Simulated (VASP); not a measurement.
Computed with RPBE GGA, VASP's PBE PAW potentials (set 64) (plane waves; VASP 6.6.1).

Input for VASP

### KPOINTS
```
Automatic mesh
0
gamma
  6 6 3
0 0 0
```

**INCAR**
```
SYSTEM = ZrS2
PREC = Accurate
ENCUT = 520
EDIFF = 1E-6
NELM = 100
ALGO = Normal
LREAL = .FALSE.
LASPH = .TRUE.
ISMEAR = 0
SIGMA = 0.05
GGA = RP
LMAXMIX = 4
LWAVE = .FALSE.
LCHARG = .FALSE.
IBRION = 2
ISIF = 3
NSW = 60
EDIFFG = -0.02
```

**POSCAR**
```
ZrS2
1.0
  1.8623835796  -3.2257430062   0.0000000000
  1.8623835796   3.2257430062   0.0000000000
  0.0000000000   0.0000000000   7.3945909537
Zr S
1 2
Direct
  0.0000000000   0.0000000000   0.0000000000
  0.3333330000   0.6666670000   0.1954518016
  0.6666670000   0.3333330000   0.8045481984
```

POTCAR, in this order: Zr_sv S (PBE.64 set). Program: vasp_std.

What VASP printed:

**OSZICAR**
```
       N       E                     dE             d eps       ncg     rms          rms(c)
DAV:   1     0.185203185489E+03    0.18520E+03   -0.11698E+04   544   0.134E+03
DAV:   2    -0.105883310035E+02   -0.19579E+03   -0.19328E+03   680   0.309E+02
DAV:   3    -0.225274209971E+02   -0.11939E+02   -0.11924E+02  1040   0.717E+01
DAV:   4    -0.227496276247E+02   -0.22221E+00   -0.22211E+00   736   0.960E+00
DAV:   5    -0.227614799730E+02   -0.11852E-01   -0.11852E-01   928   0.149E+00    0.157E+01
DAV:   6    -0.205209856172E+02    0.22405E+01   -0.92634E+00   664   0.169E+01    0.844E+00
DAV:   7    -0.204861202314E+02    0.34865E-01   -0.66709E-01   848   0.497E+00    0.398E+00
DAV:   8    -0.204944057165E+02   -0.82855E-02   -0.10089E-01   720   0.221E+00    0.634E-01
DAV:   9    -0.204952322387E+02   -0.82652E-03   -0.12791E-02   752   0.792E-01    0.484E-01
DAV:  10    -0.204952275821E+02    0.46565E-05   -0.17562E-03   768   0.308E-01    0.200E-01
DAV:  11    -0.204950936791E+02    0.13390E-03   -0.47783E-04   712   0.165E-01    0.536E-02
DAV:  12    -0.204950421182E+02    0.51561E-04   -0.16568E-04   736   0.896E-02    0.442E-02
DAV:  13    -0.204950321412E+02    0.99770E-05   -0.14494E-05   800   0.262E-02    0.513E-03
DAV:  14    -0.204950318290E+02    0.31217E-06   -0.10387E-06   624   0.743E-03
   1 F= -.20495032E+02 E0= -.20495032E+02  d E =-.204950E+02
```

OUTCAR:
```
------------------------ aborting loop because EDIFF is reached ----------------------------------------
  FORCE on cell =-STRESS in cart. coord.  units (eV):
  Direction    XX          YY          ZZ          XY          YZ          ZX
  --------------------------------------------------------------------------------------
  Total       -0.0573850     -0.0573850      0.0327652      0.0000000     -0.0000000     -0.0000000
  in kB       -1.0348218     -1.0348218      0.5908535      0.0000000     -0.0000000     -0.0000000
  external PRESSURE =      -0.4929300 kB  Pullay stress =       0.0000000 kB
  volume of cell :       88.85
      direct lattice vectors                 reciprocal lattice vectors
     1.862383580 -3.225743006  0.000000000     0.268473157 -0.155003049  0.000000000
     1.862383580  3.225743006  0.000000000     0.268473157  0.155003049  0.000000000
     0.000000000  0.000000000  7.394590954     0.000000000  0.000000000  0.135233985
 POSITION                                       TOTAL-FORCE (eV/Angst)
 -----------------------------------------------------------------------------------
      0.00000      0.00000      0.00000        -0.000000      0.000000      0.000000
      1.86238      1.07525      1.44529         0.000000      0.000000      0.003510
      1.86238     -1.07525      5.94930        -0.000000     -0.000000     -0.003510
 -----------------------------------------------------------------------------------
    total drift:                                0.000000     -0.000000      0.000000
  FREE ENERGIE OF THE ION-ELECTRON SYSTEM (eV)
  ---------------------------------------------------
  free  energy   TOTEN  =       -20.4950318290 eV

  energy  without entropy=      -20.4950318290  energy(sigma->0) =      -20.49503183

 reached required accuracy - stopping structural energy minimisation
```
(Selected blocks of OUTCAR.)

Without a dispersion term in the relaxation, distances and binding between the weakly bound layers, chains or molecules are unreliable, and so is what depends on them.

The compound is ZrS2 in the 1T layered structure. It was relaxed first, which changed the volume by +32 %. The start is the result of an earlier pass.
